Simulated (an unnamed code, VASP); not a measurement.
**GeSe (honeycomb GeSe monolayer) in two plane-wave programs**

Wanted: the spread between two codes on one cell, functional and k mesh. Of the first pair: The structure shown is the start of the unnamed-code relaxation below; VASP solves that cell, so the two are compared at the walk's first step.

Main program and level: unnamed code; plane waves, with VASP 6.6.1 beside it; LDA.

### 1. The starting structure

The cell holds 2 atoms: 1 Se and 1 Ge. Its edges and angles: a = 3.670 Å, b = 3.670 Å, c = 33.950 Å, α = 90.0°, β = 90.0°, γ = 120.0°. Vacuum lies along c.

### 2. The unnamed code: relaxation, LDA

The unnamed code runs on its default PAW (the set named soft_2) files.

The two programs are compared at the cell with which this relaxation starts, whose forces are those of its first step.

input.yaml reads:

```yaml
crystal:
  lattice:
    - [3.67, 0.0, 0.0]
    - [-1.835, 3.1783132319, 0.0]
    - [0.0, 0.0, 33.9500000013]
  atoms:
    - { symbol: Se, position: [0.6666666667, 0.3333333333, 0.4786450663] }
    - { symbol: Ge, position: [0.3333333333, 0.6666666667, 0.5213549337] }
  periodic: [true, true, false]
kpoints:
  mp_grid: { grid: [12, 12, 1] }
hamiltonian:
  xc: lda
scf:
  occupations: { method: fermi_dirac, width: 0.05 }
  convergence: { dr2_threshold: 1.0e-09 }
relax:
  f_tol: 0.004
  max_steps: 90
  cell: {}
output:
  write_potential: true
  write_density: true
  volumetric_format: npy
```

Started as:

```sh
dft run input.yaml --threads 4 --pin off --max-ram 6144MiB --backend cpu --events-out ev --progress --plain --runs-dir out
```

Numbers of over 12 decimals in the logs are rounded to 6 here.

The program printed:

```text
Warning: relax.cell: scf.convergence.dr2_threshold = 1e-9 eV is looser than the 1.52552392257e-10 eV advised for a relaxation that steers and ends on the stress (1e-10 eV for each atom of the cell: 2, times the square of relax.cell.stress_2d_tol = 0.05 N/m over 11.4 Å (the atoms' height at the walk's start and 5 Å past either face), 4.367e-2 GPa, over a crystal's default 0.05). What an SCF threshold leaves in a stress goes as its square root, and in the free energy as the threshold itself, and one threshold admits the most on a small cell: [figures from the program's tests cut] Set scf.convergence.dr2_threshold to 1.52552392257e-10 eV or tighter. [rest of the remark cut]
Engine: dft, x86_64-unknown-linux-gnu
Pseudopotentials: kind: paw
Pseudopotential: Se, paw, valence charge 16, recommended cutoff 420 eV (normal), Se.paw
Pseudopotential: Ge, paw, valence charge 14, recommended cutoff 420 eV (normal), Ge.paw
Functional definition: SPW92
  exchange = slater_x
  correlation = pw_c
Crystal: 2 atoms, lattice volume = 396.007 Å³
Basis set: ecut = 420 eV, 7709 PW (Γ)
Bands: 19, of which v1, the nominal top of the filled ones, is band 15 counted from 1 (14 counted from 0)
Symmetry: 6 space group operations
Space group: P3m1 (ITA 156), of the structure as read, at distance tolerance 7.3e-5 Å
k-points: 19 of 144 (time reversal used)
Non-local potential: Se, projectors of the file, l = 0: 2, l = 1: 2, l = 2: 3, l = 3: 1
Non-local potential: Ge, projectors of the file, l = 0: 2, l = 1: 2, l = 2: 3, l = 3: 1
PAW form: soft (Blöchl's): semilocal exchange-correlation on the pseudo side does not see the compensation charge
PAW frozen core: Se, regenerated for the run's functional, and the local potential with it (the file was generated under x = pbe(κ = 0.804, μ = 0.219515), c = pbe(β = 0.066725))
PAW frozen core: Ge, regenerated for the run's functional, and the local potential with it (the file was generated under x = pbe(κ = 0.804, μ = 0.219515), c = pbe(β = 0.066725))
PAW one-centre angular grid: Se, 590 points (default); XC on 64 Gauss nodes
PAW one-centre angular grid: Ge, 590 points (default); XC on 64 Gauss nodes
Initial density: superposition of atomic densities (neutral atoms: chi_scale 0, normalization atom), corrected by the library's trained network
Initial wavefunctions: pseudopotential atomic-orbital guess
Functional: x = slater, c = lda
SCF iter   1: F=—  HF=-9599.039995 eV  |F-HF|=—  |Δ(HF+E_count)|=         —  Δρ=1.75e-3  dr2=1.49e-2  ethr=1.77e-3  ⟨swp⟩=10.5  Hψ=2412  notcnv=0
preconditioner: auto → Resta (q_TF=auto, 1.775 Å⁻¹)  ε∞=1.4  [insulator: Δε(μ)=2.204 eV  Ē_g=9.423 eV  σ=0.050 eV  W_gap=1.00  n_scr=18 (ndim 8)  ℏωp=5.9 eV  f_vac=0.832  D(μ)=0.00/eV (n_scr^D=0)  ε∞_Penn≈1.4  vacuum switching on, ρ_ref=6.4e-3 e/Å³]
SCF iter   2: F=—  HF=-9599.040015 eV  |F-HF|=—  |Δ(HF+E_count)|=   2.02e-5  Δρ=1.40e-3  dr2=3.06e-2  ethr=4.96e-5  ⟨swp⟩=3.6  Hψ=846  notcnv=0
SCF iter   3: F=—  HF=-9599.037774 eV  |F-HF|=—  |Δ(HF+E_count)|=   2.24e-3  Δρ=7.22e-4  dr2=1.07e-2  ethr=4.96e-5  ⟨swp⟩=3.1  Hψ=565  notcnv=0
SCF iter   4: F=—  HF=-9599.036991 eV  |F-HF|=—  |Δ(HF+E_count)|=   7.83e-4  Δρ=3.17e-4  dr2=1.99e-3  ethr=3.58e-5  ⟨swp⟩=1.7  Hψ=437  notcnv=0
SCF iter   5: F=—  HF=-9599.036870 eV  |F-HF|=—  |Δ(HF+E_count)|=   1.21e-4  Δρ=7.13e-5  dr2=7.54e-5  ethr=6.62e-6  ⟨swp⟩=2.1  Hψ=485  notcnv=0
SCF iter   6: F=—  HF=-9599.036871 eV  |F-HF|=—  |Δ(HF+E_count)|=   1.65e-6  Δρ=1.11e-5  dr2=1.30e-6  ethr=2.51e-7  ⟨swp⟩=2.4  Hψ=519  notcnv=0
SCF iter   7: F=—  HF=-9599.036887 eV  |F-HF|=—  |Δ(HF+E_count)|=   1.58e-5  Δρ=3.19e-6  dr2=2.92e-8  ethr=4.32e-9  ⟨swp⟩=3.1  Hψ=761  notcnv=0
SCF iter   8: F=—  HF=-9599.036887 eV  |F-HF|=—  |Δ(HF+E_count)|=   4.56e-8  Δρ=4.94e-7  dr2=1.26e-9  ethr=9.72e-11  ⟨swp⟩=2.7  Hψ=704  notcnv=0
SCF iter   9: F=-9599.036887 eV  HF=-9599.036887 eV  |F-HF|=1.38e-10  |Δ(HF+E_count)|=   9.89e-9  Δρ=1.07e-7  dr2=1.19e-10  ethr=3.33e-12  ⟨swp⟩=10.3  Hψ=2156  notcnv=0
SCF 1 converged in 9 iterations: F = -9599.036887 eV  dr2 = 1.19e-10
  greatest PAW one-centre occupation: 1.000 electrons in one spin orbital (limit 2), on the Se atom at site 0 (counted from 0), in its partial waves of l = 2
[...]
Crystal: 2 atoms, lattice volume = 369.791 Å³
Basis set: ecut = 420 eV, 7139 PW (Γ)
iter 1 solved again at ethr=4.87e-8 eV; its pass at ethr=3.10e-3 eV (dr2=1.46e-5 eV) is discarded
[...]
preconditioner: auto → Resta (q_TF=auto, 1.795 Å⁻¹)  ε∞=1.4  [insulator: Δε(μ)=2.129 eV  Ē_g=9.806 eV  σ=0.050 eV  W_gap=1.00  n_scr=18 (ndim 8)  ℏωp=6.1 eV  f_vac=0.832  D(μ)=0.00/eV (n_scr^D=0)  ε∞_Penn≈1.4  vacuum switching on, ρ_ref=7.0e-3 e/Å³]
[...]
SCF iter   3: F=—  HF=-9599.087991 eV  |F-HF|=—  |Δ(HF+E_count)|=   1.19e-5  Δρ=7.37e-6  dr2=9.66e-8  ethr=3.58e-9  ⟨swp⟩=3.0  Hψ=720  notcnv=0
SCF iter   4: F=—  HF=-9599.087991 eV  |F-HF|=—  |Δ(HF+E_count)|=   3.24e-8  Δρ=1.24e-6  dr2=4.31e-9  ethr=3.22e-10  ⟨swp⟩=2.1  Hψ=585  notcnv=0
SCF iter   5: F=-9599.087991 eV  HF=-9599.087991 eV  |F-HF|=7.69e-10  |Δ(HF+E_count)|=   2.38e-9  Δρ=3.15e-7  dr2=2.95e-10  ethr=3.33e-12  ⟨swp⟩=11.2  Hψ=2480  notcnv=0
SCF 5 converged in 5 iterations: F = -9599.087991 eV  dr2 = 2.95e-10
relax step   5: F+E_penalty+E_count = -9599.08799129 eV  Δ(F+E_penalty+E_count) = -3.896e-5 eV  max|allowed force component| = 4.333e-4 eV/Å  Δτ_max = 0.0013 Å  P = -0.003 N/m  Ω = 369.791 Å³  energy of the carried Pulay correction = +5.612e-4 eV  fix = [c, alpha, beta]  reactions: c -0.000 N/m  (5 SCF iters, accepted)
Initial wavefunctions: pseudopotential atomic-orbital guess (no wavefunctions were taken with the density)
iter 1 solved again at ethr=3.11e-7 eV; its pass at ethr=3.10e-3 eV (dr2=9.32e-5 eV) is discarded
SCF iter   1: F=—  HF=-9599.087405 eV  |F-HF|=—  |Δ(HF+E_count)|=         —  Δρ=2.01e-5  dr2=2.80e-7  ethr=3.11e-7  ⟨swp⟩=5.3  Hψ=3703  notcnv=0
preconditioner: auto → Resta (q_TF=auto, 1.795 Å⁻¹)  ε∞=1.4  [insulator: Δε(μ)=2.130 eV  Ē_g=9.807 eV  σ=0.050 eV  W_gap=1.00  n_scr=18 (ndim 8)  ℏωp=6.1 eV  f_vac=0.832  D(μ)=0.00/eV (n_scr^D=0)  ε∞_Penn≈1.4  vacuum switching on, ρ_ref=7.0e-3 e/Å³]
SCF iter   2: F=—  HF=-9599.087395 eV  |F-HF|=—  |Δ(HF+E_count)|=   1.04e-5  Δρ=1.32e-5  dr2=2.08e-7  ethr=9.33e-10  ⟨swp⟩=3.7  Hψ=846  notcnv=0
SCF iter   3: F=—  HF=-9599.087395 eV  |F-HF|=—  |Δ(HF+E_count)|=   3.36e-8  Δρ=3.48e-6  dr2=1.14e-8  ethr=6.94e-10  ⟨swp⟩=2.9  Hψ=587  notcnv=0
SCF iter   4: F=—  HF=-9599.087395 eV  |F-HF|=—  |Δ(HF+E_count)|=  3.75e-10  Δρ=7.09e-7  dr2=1.57e-8  ethr=3.81e-11  ⟨swp⟩=3.2  Hψ=672  notcnv=0
SCF iter   5: F=—  HF=-9599.087395 eV  |F-HF|=—  |Δ(HF+E_count)|=   1.40e-9  Δρ=5.64e-7  dr2=5.04e-9  ethr=3.81e-11  ⟨swp⟩=2.3  Hψ=429  notcnv=0
SCF iter   6: F=-9599.087395 eV  HF=-9599.087395 eV  |F-HF|=2.60e-10  |Δ(HF+E_count)|=  5.95e-10  Δρ=1.92e-7  dr2=3.28e-10  ethr=3.33e-12  ⟨swp⟩=12.3  Hψ=2631  notcnv=0
SCF 6 converged in 6 iterations: F = -9599.087395 eV  dr2 = 3.28e-10
  Residual-converged pass: ⟨swp⟩=1.1  Hψ=441  notcnv=0  max |occ|·‖R‖ = 6.8e-9 eV (tolerance 1.0e-8 eV)  dr2=3.28e-10  dr2_onsite=7.75e-12  max |Δocc| = 1.6e-20
relax step   6: F+E_penalty+E_count = -9599.08739481 eV  Δ(F+E_penalty+E_count) = +5.965e-4 eV  max|allowed force component| = 6.137e-4 eV/Å  Δτ_max = 0.0000 Å  P = -0.002 N/m  Ω = 369.791 Å³  fix = [c, alpha, beta]  reactions: c -0.000 N/m  stress off target by 1.71e-3 N/m on what of the cell is left free  SCF on the basis re-selected at this cell (its energy is not comparable with the rows above)  (6 SCF iters)
basis re-selected at this cell: Δ(F+E_penalty+E_count) = +5.965e-4 eV, ΔP = +0.001 N/m vs the last step (what re-selecting the basis moved, of the pressure what is left beyond the Pulay correction that the steps carried, after the strain that the cell walked since its last selection, with what the two solves' SCF thresholds leave and, on support functions, any second-order correction that the steps lacked; it is no measure of the basis error at this ecutwfc). The dense FFT grid was sized anew with the basis: this SCF ran on 24×24×240 points, the steps before it on 25×25×240, so part of this shift can come from that change (see relax.cell in the input reference). [rest of the remark cut]
WARN: The output density's exchange-correlation potential varies sharply where the density is thin. Do not read a vacuum level from v_tot or v_xc, or from such a field of the output density. On a cell that repeats whose density bears no net charge and no dipole along the vacuum's axis use v_es (v_loc + v_h of the components); under efield.dipole_correction with no amplitude use v_es + v_field, which holds any externa [...]
SCF converged after 6 iterations
Free energy (F): -9599.087395 eV
Harris-Foulkes:  -9599.087395 eV  (|F-HF|=2.60e-10)
Internal energy: -9599.087395 eV  (E = F + TS)
E sigma→0 (E₀):  -9599.087395 eV
Fermi energy:    -4.923491 eV
--- Per-component energies (eV) ---
  E_band       = -936.899792
  E_kinetic    = 229.641948
  E_local      = -60800.633974  (includes V_loc(G=0)·N_el)
  E_nonlocal   = -170.904049
  E_hartree    = 30031.916830
  E_xc         = -178.303654
  E_vxc        = -162.812325  (∫ρ·V_xc dr)
  E_paw        = -3764.204956  (= ΣΔE_a)
  E_vpaw       = -96.024396  (= ΣTr[D̂ρ^β])
  E_aug_tail   = -0.000322  (compensation charges beyond the density's cutoff)
  E_ewald      = 25049.275095
  E_core_change = 4.125688  (= ΣΔE_core)
  E_smearing   = -0.000000  (= −TS)
  E_closure    = 0.000000  (closes the sum)
  Σ components = -9599.087395   (vs F -9599.087395, Δ=0.00e0)
--- Forces (eV/Å), atoms counted from 1 ---
  atom   1  Se    -0.00000000    -0.00000000    -0.00063541
  atom   2  Ge     0.00000000    -0.00000000     0.00059192
  max |Σ_I F_I| component: 4.35e-5 eV/Å
--- 2D stress c σ (N/m, compression-positive) ---
       -0.001712      -0.000000       0.000000
       -0.000000      -0.001712       0.000000
        0.000000       0.000000      -0.000000
  P = ½ c Tr σ = -0.0017 N/m
--- Band table (eV; the first three rows and the last of 19) ---
  k-point 0: bands = [... 11 lower, -12.6301, -6.4926, -5.9687, -5.9687, -3.2474, -1.1416, -1.1416, -0.5403]
  k-point 1: bands = [... 11 lower, -12.5928, -6.7800, -6.3359, -6.1234, -2.7754, -1.4282 (-1.4282°), -1.0028, -0.3851]
  k-point 2: bands = [... 11 lower, -12.5181, -7.9610, -6.4927, -6.2508, -2.8839, -1.2913 (-1.2913°), -0.7402, -0.0277]
  k-point 18: bands = [... 11 lower, -13.4696, -10.0569, -8.2684, -7.0041, -3.6919, -1.4037, -0.5762, 2.5512]
  ° read free of the cell's end (the report's vacuum.weakly_bound_levels)
--- Relaxed structure (5 steps of the walk, 5 accepted, 1 SCFs on fresh bases) ---
  F+E_penalty+E_count = -9599.08739481 eV   max|allowed force component| = 6.137e-4 eV/Å   (the final SCF, on the basis selected at the relaxed cell)
  cell:  # Å, volume = 369.7906 Å³
    - [3.546441, -9.145195664545183e-18, 0]
    - [-1.773221, 3.071308, 0]
    - [0, 0, 33.9500000013]
  atoms:
    - { symbol: Se, position: [0.666667, 0.333333, 0.478775] }
    - { symbol: Ge, position: [0.333333, 0.666667, 0.521225] }
```

The job ended after 26 s (4 threads of Intel Xeon Platinum 8488C (Sapphire Rapids), shared host; peak memory 0.72 GiB).

### 3. VASP: single point, LDA, start cell, pair 1

The same cell, functional (in two slightly different forms), mesh and smearing now go to VASP, with its own data sets.

Lines of VASP's logs that name or quote its potential files are left out.

INCAR reads:

```
SYSTEM = GeSe
PREC = Accurate
ENCUT = 410
EDIFF = 1E-06
NELM = 120
ISMEAR = -1
SIGMA = 0.05
LREAL = .FALSE.
ALGO = Normal
GGA = CA
NBANDS = 16
LORBIT = 11
LWAVE = .FALSE.
LCHARG = .FALSE.
ISIF = 2
LDIPOL = .TRUE.
IDIPOL = 3
DIPOL = 0.5 0.5 0.5
LVHAR = .TRUE.
LASPH = .TRUE.
GGA_COMPAT = .FALSE.
EFERMI = MIDGAP
NELMDL = -8
```

POSCAR reads:

```
GeSe
1.0
    3.6700000000      0.0000000000      0.0000000000
   -1.8350000000      3.1783130000      0.0000000000
    0.0000000000      0.0000000000     33.9500000000
Se Ge
1 1
Direct
    0.6666667191      0.3333334382      0.4786450663
    0.3333332809      0.6666665618      0.5213549337
```

KPOINTS reads:

```
Automatic mesh
0
Gamma
12 12 1
0 0 0
```

Potentials, in the order of the species: Se and Ge_d (LDA family, release 64).

Started as:

```sh
mpirun -np 1 vasp_std
```

The program printed:

```text
[banner, memory and clock lines left out]
running    1 mpi-ranks, on    1 nodes
 distrk:  each k-point on    1 cores,    1 groups
 distr:  one band on    1 cores,    1 groups

 POSCAR found type information on POSCAR SeGe
 POSCAR found :  2 types and       2 ions
 LDA part: xc-table for (Slater(with rela. corr.)+CA(PZ))
 , standard interpolation
 POSCAR, INCAR and KPOINTS ok, starting setup
 FFT: planning ... GRIDC
 FFT: planning ... GRID_SOFT
 FFT: planning ... GRID
 WAVECAR not read
 entering main loop
       N       E                     dE             d eps       ncg     rms          rms(c)
DAV:   1     0.105262731711E+03    0.10526E+03   -0.78232E+03   752   0.834E+02
DAV:   2     0.411529912520E+01   -0.10115E+03   -0.97454E+02   752   0.189E+02
DAV:   3    -0.911410035463E+01   -0.13229E+02   -0.13181E+02   864   0.787E+01
DAV:   4    -0.952856462620E+01   -0.41446E+00   -0.41434E+00   712   0.202E+01
DAV:   5    -0.955136326385E+01   -0.22799E-01   -0.22798E-01  1008   0.412E+00
DAV:   6    -0.955154065776E+01   -0.17739E-03   -0.17739E-03   816   0.341E-01
DAV:   7    -0.955155462286E+01   -0.13965E-04   -0.13965E-04  1008   0.953E-02
DAV:   8    -0.955155479433E+01   -0.17147E-06   -0.17144E-06   768   0.915E-03    0.354E+00
DAV:   9    -0.943096393213E+01    0.12059E+00   -0.43012E-01   968   0.341E+00    0.231E+00
DAV:  10    -0.940789214542E+01    0.23072E-01   -0.12569E-01   728   0.193E+00    0.425E-01
DAV:  11    -0.940483353072E+01    0.30586E-02   -0.18951E-02   752   0.815E-01    0.124E-01
DAV:  12    -0.940452131776E+01    0.31221E-03   -0.17345E-03   840   0.235E-01    0.585E-02
DAV:  13    -0.940456971428E+01   -0.48397E-04   -0.39174E-04   808   0.109E-01    0.293E-02
DAV:  14    -0.940465233850E+01   -0.82624E-04   -0.62267E-05   792   0.394E-02    0.134E-02
DAV:  15    -0.940477490750E+01   -0.12257E-03   -0.43543E-05   776   0.252E-02    0.730E-03
DAV:  16    -0.940488148363E+01   -0.10658E-03   -0.12084E-05   728   0.145E-02    0.497E-03
DAV:  17    -0.940504928195E+01   -0.16780E-03   -0.39380E-05   728   0.160E-02    0.279E-03
DAV:  18    -0.940510042143E+01   -0.51139E-04   -0.20381E-06   672   0.493E-03    0.177E-03
DAV:  19    -0.940514419640E+01   -0.43775E-04   -0.17211E-06   616   0.353E-03    0.121E-03
DAV:  20    -0.940516404112E+01   -0.19845E-04   -0.45624E-07   648   0.190E-03    0.485E-04
DAV:  21    -0.940517370883E+01   -0.96677E-05   -0.46378E-07   584   0.142E-03    0.396E-04
DAV:  22    -0.940517884324E+01   -0.51344E-05   -0.17428E-07   560   0.942E-04    0.292E-04
DAV:  23    -0.940517966680E+01   -0.82356E-06   -0.13534E-08   592   0.492E-04
   1 F= -.94051797E+01 E0= -.94051797E+01  d E =-.147358E-09
```

[end of part 1 of 2]

[Lines on the potential files, build, host, timing and source positions are cut from VASP's logs without a mark.]

[Logs are printed without paths, hosts, clocks, repeated set-up lines and the standing remarks that a program may print on its own settings, such as how far it seeks lower states.]

[Hosts, paths, dates, database ids (printed as entryN), source tags and the programs' standing remarks are cut or masked in the printed files.]

[VASP runs that did not converge can be left out without a line of their own.]
